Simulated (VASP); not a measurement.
Computed with LDA (Ceperley-Alder, Perdew-Zunger), VASP's LDA PAW potentials (set 64) (plane waves; VASP).

VASP input:

### POSCAR
```
Zn3N2
8.2859920
 -0.5773503040   0.5773503040   0.5773503040
  0.5773503040  -0.5773503040   0.5773503040
  0.5773503040   0.5773503040  -0.5773503040
N Zn
16 24
Direct
  0.5000000000   0.5000000000   0.5000000000
  0.5000000000   0.0000000000   0.0000000000
  0.0000000000   0.0000000000   0.5000000000
  0.0000000000   0.5000000000   0.0000000000
  0.2500000000   0.7165000000   0.4665000000
  0.7500000000   0.7835000000   0.0335000000
  0.4665000000   0.2500000000   0.7165000000
  0.0335000000   0.7500000000   0.7835000000
  0.7165000000   0.4665000000   0.2500000000
  0.7835000000   0.0335000000   0.7500000000
  0.7500000000   0.2835000000   0.5335000000
  0.2500000000   0.2165000000   0.9665000000
  0.5335000000   0.7500000000   0.2835000000
  0.9665000000   0.2500000000   0.2165000000
  0.2835000000   0.5335000000   0.7500000000
  0.2165000000   0.9665000000   0.2500000000
  0.5361000000   0.7737000000   0.5434000000
  0.7303000000   0.9927000000   0.9566000000
  0.7697000000   0.7263000000   0.2624000000
  0.9639000000   0.5073000000   0.2376000000
  0.5434000000   0.5361000000   0.7737000000
  0.9566000000   0.7303000000   0.9927000000
  0.2624000000   0.7697000000   0.7263000000
  0.2376000000   0.9639000000   0.5073000000
  0.7737000000   0.5434000000   0.5361000000
  0.9927000000   0.9566000000   0.7303000000
  0.7263000000   0.2624000000   0.7697000000
  0.5073000000   0.2376000000   0.9639000000
  0.4639000000   0.2263000000   0.4566000000
  0.2697000000   0.0073000000   0.0434000000
  0.2303000000   0.2737000000   0.7376000000
  0.0361000000   0.4927000000   0.7624000000
  0.4566000000   0.4639000000   0.2263000000
  0.0434000000   0.2697000000   0.0073000000
  0.7376000000   0.2303000000   0.2737000000
  0.7624000000   0.0361000000   0.4927000000
  0.2263000000   0.4566000000   0.4639000000
  0.0073000000   0.0434000000   0.2697000000
  0.2737000000   0.7376000000   0.2303000000
  0.4927000000   0.7624000000   0.0361000000
```

INCAR:
```
ALGO = Normal
EDIFF = 1E-6
ENCUT = 400
ISIF = 2
ISMEAR = -1
LASPH = .True.
LCHARG = .False.
LMAXMIX = 4
LREAL = Auto
LWAVE = .False.
NELM = 100
PREC = Accurate
SIGMA = 0.1
SYSTEM = Zn3N2
```

**KPOINTS**
```
Automatic mesh
0
Gamma
4 4 4
0.5 0.5 0.5
```

POTCAR, in this order: N Zn (LDA.64 set). Program: vasp_std.

The resulting files:

File OSZICAR:
```
       N       E                     dE             d eps       ncg     rms          rms(c)
DAV:   1     0.403689911394E+04    0.40369E+04   -0.13240E+05  3080   0.218E+03
DAV:   2     0.657757264705E+03   -0.33791E+04   -0.32319E+04  3080   0.583E+02
DAV:   3    -0.121737798528E+03   -0.77950E+03   -0.73395E+03  3140   0.228E+02
DAV:   4    -0.219584013667E+03   -0.97846E+02   -0.95433E+02  3480   0.825E+01
DAV:   5    -0.223006505352E+03   -0.34225E+01   -0.33947E+01  3440   0.148E+01    0.485E+01
DAV:   6    -0.186842117939E+03    0.36164E+02   -0.10893E+02  4688   0.749E+01    0.320E+01
DAV:   7    -0.190200486848E+03   -0.33584E+01   -0.46147E+01  3464   0.198E+01    0.186E+01
DAV:   8    -0.190052870270E+03    0.14762E+00   -0.11973E+01  4256   0.945E+00    0.681E+00
DAV:   9    -0.189187503655E+03    0.86537E+00   -0.26382E+00  4184   0.793E+00    0.193E+00
DAV:  10    -0.189214355872E+03   -0.26852E-01   -0.73882E-01  3376   0.183E+00    0.712E-01
DAV:  11    -0.189224082664E+03   -0.97268E-02   -0.24422E-02  3584   0.460E-01    0.727E-01
DAV:  12    -0.189215149326E+03    0.89333E-02   -0.14590E-02  4120   0.330E-01    0.193E-01
DAV:  13    -0.189214718102E+03    0.43122E-03   -0.50858E-03  3536   0.171E-01    0.647E-02
DAV:  14    -0.189214752431E+03   -0.34329E-04   -0.13392E-04  3440   0.395E-02    0.790E-02
DAV:  15    -0.189214764330E+03   -0.11900E-04   -0.66359E-06  3032   0.874E-03    0.871E-02
DAV:  16    -0.189214671399E+03    0.92931E-04   -0.27970E-04  4512   0.579E-02    0.522E-02
DAV:  17    -0.189214677462E+03   -0.60628E-05   -0.66570E-05  3320   0.200E-02    0.492E-02
DAV:  18    -0.189214676682E+03    0.77996E-06   -0.44101E-07  1960   0.188E-03
   1 F= -.18921468E+03 E0= -.18921112E+03  d E =-.710364E-02
```

### OUTCAR
```
------------------------ aborting loop because EDIFF is reached ----------------------------------------
  FORCE on cell =-STRESS in cart. coord.  units (eV):
  Direction    XX          YY          ZZ          XY          YZ          ZX
  --------------------------------------------------------------------------------------
  Total       -3.8810561     -3.8810561     -3.8810561      0.0000000     -0.0000000     -0.0000000
  in kB      -14.1987067    -14.1987067    -14.1987067      0.0000000     -0.0000000     -0.0000000
  external PRESSURE =     -14.1987067 kB  Pullay stress =       0.0000000 kB
  volume of cell :      437.94
      direct lattice vectors                 reciprocal lattice vectors
    -4.783920000  4.783920000  4.783920000     0.000000000  0.104516798  0.104516798
     4.783920000 -4.783920000  4.783920000     0.104516798  0.000000000  0.104516798
     4.783920000  4.783920000 -4.783920000     0.104516798  0.104516798  0.000000000
  FREE ENERGIE OF THE ION-ELECTRON SYSTEM (eV)
  ---------------------------------------------------
  free  energy   TOTEN  =      -189.2146766820 eV

  energy  without entropy=     -189.2075730449  energy(sigma->0) =     -189.21112486
```
(Selected blocks of OUTCAR.)

At this cut-off the stress carries a Pulay error, which pulls relaxed volumes low.

The structure was generated: Zn3N2 was put into an ordered model structure, a phase also known from measurement. The cell was not relaxed at this level. The run is one of a series of settings (KPOINTS 4×4×4 Γ-centred mesh shifted by (0.5, 0.5, 0.5) against the base run), some of them coarse on purpose.
